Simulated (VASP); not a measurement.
Level of theory: PBEsol GGA, VASP's PBE PAW potentials (set 64) (plane waves; VASP).

A VASP calculation is set up with these files.

INCAR:
```
# general
SYSTEM =AgGaS2
PREC   =Accurate
ENCUT  =400
LREAL  =F
LASPH  =T

# electronic loop
EDIFF  =1E-7
NELM   =100
ALGO   =Normal
LMAXMIX=4   # l cut-off of mixed one-centre charges

# smearing
ISMEAR =-5

# functional
GGA    =PS

# ions
ISIF   =2

# output
LWAVE  =F
LCHARG =T
LORBIT =11
NEDOS  =601   # DOS grid

# other
LEFG   =T
```

KPOINTS:
```
K-points
0
Gamma
6 6 6
0 0 0
```

**POSCAR**
```
AgGaS2
1.0
 -2.8242518679   2.8242518679   5.2364005117
  2.8242518679  -2.8242518679   5.2364005117
  2.8242518679   2.8242518679  -5.2364005117
Ga Ag S
2 2 4
Direct
  0.5000000000   0.5000000000   0.0000000000
  0.2500000000   0.7500000000   0.5000000000
  0.0000000000   0.0000000000   0.0000000000
  0.7500000000   0.2500000000   0.5000000000
  0.8750000000   0.8430660491   0.4680660491
  0.1569339509   0.6250000000   0.0319339509
  0.3750000000   0.4069339509   0.5319339509
  0.5930660491   0.1250000000   0.9680660491
```

POTCAR, in this order: Ga_d Ag S (PBE.64 set). Program: vasp_std.

The resulting files:

OUTCAR:
```
 ion  position               nearest neighbor table
   1  0.500  0.500  0.000-   5 2.29   6 2.29   7 2.29   8 2.29
   2  0.250  0.750  0.500-   5 2.29   6 2.29   7 2.29   8 2.29
   3  0.000  0.000  0.000-   7 2.50   6 2.50   8 2.50   5 2.50
   4  0.750  0.250  0.500-   6 2.50   5 2.50   7 2.50   8 2.50
   5  0.875  0.843  0.468-   1 2.29   2 2.29   3 2.50   4 2.50
   6  0.157  0.625  0.032-   1 2.29   2 2.29   4 2.50   3 2.50
   7  0.375  0.407  0.532-   1 2.29   2 2.29   3 2.50   4 2.50
   8  0.593  0.125  0.968-   1 2.29   2 2.29   4 2.50   3 2.50
  LATTYP: Found a body centered tetragonal cell.
 ALAT       =     5.6485037358
 C/A-ratio  =     1.8540841103
 Subroutine PRICEL returns:
 Original cell was already a primitive cell.
 Subroutine GETGRP returns: Found  8 space group operations
The static configuration has the point symmetry S_4 .
 The point group associated with its full space group is D_2d.
The dynamic configuration has the point symmetry S_4 .
 Subroutine INISYM returns: Found  8 space group operations
 Subroutine IBZKPT returns following result:
 Found     30 irreducible k-points:

 Following reciprocal coordinates:
            Coordinates               Weight
  0.000000  0.000000  0.000000      1.000000
  0.166667 -0.000000  0.000000      8.000000
  0.333333 -0.000000  0.000000      8.000000
  0.500000 -0.000000  0.000000      4.000000
  0.166667  0.166667  0.000000      8.000000
  0.333333  0.166667  0.000000     16.000000
  0.500000  0.166667  0.000000     16.000000
 -0.333333  0.166667  0.000000     16.000000
 -0.166667  0.166667  0.000000      4.000000
  0.333333  0.333333  0.000000      8.000000
  0.500000  0.333333  0.000000     16.000000
 -0.333333  0.333333  0.000000      4.000000
  0.500000  0.500000  0.000000      2.000000
  0.166667  0.166667  0.166667      8.000000
  0.333333  0.166667  0.166667      8.000000
 -0.166667  0.166667  0.166667      4.000000
...
```

File OSZICAR:
```
       N       E                     dE             d eps       ncg     rms          rms(c)
DAV:   1     0.619185144524E+03    0.61919E+03   -0.28071E+04  2902   0.178E+03
DAV:   2     0.509047801081E+02   -0.56828E+03   -0.55112E+03  2900   0.518E+02
DAV:   3    -0.313218133156E+02   -0.82227E+02   -0.81051E+02  3041   0.151E+02
DAV:   4    -0.362997444369E+02   -0.49779E+01   -0.49374E+01  3286   0.411E+01
DAV:   5    -0.364675065173E+02   -0.16776E+00   -0.16744E+00  3386   0.689E+00    0.157E+01
DAV:   6    -0.350043266369E+02    0.14632E+01   -0.50386E+00  3451   0.294E+01    0.116E+01
DAV:   7    -0.349898857035E+02    0.14441E-01   -0.18461E+00  3093   0.822E+00    0.497E+00
DAV:   8    -0.349766768722E+02    0.13209E-01   -0.15194E-01  3316   0.351E+00    0.170E+00
DAV:   9    -0.349742613619E+02    0.24155E-02   -0.21761E-02  3725   0.899E-01    0.492E-01
DAV:  10    -0.349743542800E+02   -0.92918E-04   -0.11305E-03  3348   0.229E-01    0.243E-01
DAV:  11    -0.349745378168E+02   -0.18354E-03   -0.24661E-04  3125   0.897E-02    0.328E-02
DAV:  12    -0.349745418181E+02   -0.40013E-05   -0.48770E-05  3126   0.521E-02    0.146E-02
DAV:  13    -0.349745412441E+02    0.57398E-06   -0.18472E-05  3248   0.193E-02    0.922E-03
DAV:  14    -0.349745427535E+02   -0.15094E-05   -0.41408E-06  2793   0.152E-02    0.554E-03
DAV:  15    -0.349745428088E+02   -0.55321E-07   -0.10594E-06  2885   0.966E-03    0.161E-03
DAV:  16    -0.349745428244E+02   -0.15635E-07   -0.22217E-07  2046   0.237E-03
   1 F= -.34974543E+02 E0= -.34974543E+02  d E =0.000000E+00
```

**OUTCAR**
```
------------------------ aborting loop because EDIFF is reached ----------------------------------------
  FORCE on cell =-STRESS in cart. coord.  units (eV):
  Direction    XX          YY          ZZ          XY          YZ          ZX
  --------------------------------------------------------------------------------------
  Total        0.0001218      0.0001218      0.0217486      0.0000000      0.0000000      0.0000000
  in kB        0.0011677      0.0011677      0.2085651      0.0000000      0.0000000      0.0000000
  external PRESSURE =       0.0703002 kB  Pullay stress =       0.0000000 kB
  volume of cell :      167.07
      direct lattice vectors                 reciprocal lattice vectors
    -2.824251868  2.824251868  5.236400512     0.000000000  0.177038035  0.095485439
     2.824251868 -2.824251868  5.236400512     0.177038035  0.000000000  0.095485439
     2.824251868  2.824251868 -5.236400512     0.177038035  0.177038035  0.000000000
 POSITION                                       TOTAL-FORCE (eV/Angst)
 -----------------------------------------------------------------------------------
      0.00000      0.00000      5.23640        -0.000000      0.000000      0.000000
      2.82425     -0.00000      2.61820        -0.000000      0.000000      0.000000
      0.00000      0.00000      0.00000        -0.000000      0.000000     -0.000000
     -0.00000      2.82425      2.61820        -0.000000      0.000000      0.000000
      1.23175      1.41213      6.54550         0.001359      0.000000     -0.000000
      1.41213     -1.23175      3.92730        -0.000000     -0.001359     -0.000000
      1.59250      1.41213      1.30910        -0.001359      0.000000     -0.000000
      1.41213      4.05600     -1.30910        -0.000000      0.001359     -0.000000
 -----------------------------------------------------------------------------------
    total drift:                               -0.000001     -0.000001      0.000002
  FREE ENERGIE OF THE ION-ELECTRON SYSTEM (eV)
  ---------------------------------------------------
  free  energy   TOTEN  =       -34.9745428244 eV

  energy  without entropy=      -34.9745428244  energy(sigma->0) =      -34.97454282

 total charge

# of ion       s       p       d       tot
------------------------------------------
    1        0.832   0.781  10.067  11.680
    2        0.832   0.781  10.067  11.680
    3        0.337   0.313   9.245   9.895
    4        0.337   0.313   9.245   9.895
    5        1.319   2.378   0.000   3.697
    6        1.319   2.378   0.000   3.697
    7        1.319   2.378   0.000   3.697
    8        1.319   2.378   0.000   3.697
--------------------------------------------------
tot          7.613  11.701  38.624  57.938
```
(Selected blocks of OUTCAR.)

The compound is AgGaS2 in the chalcopyrite structure. It was relaxed first.
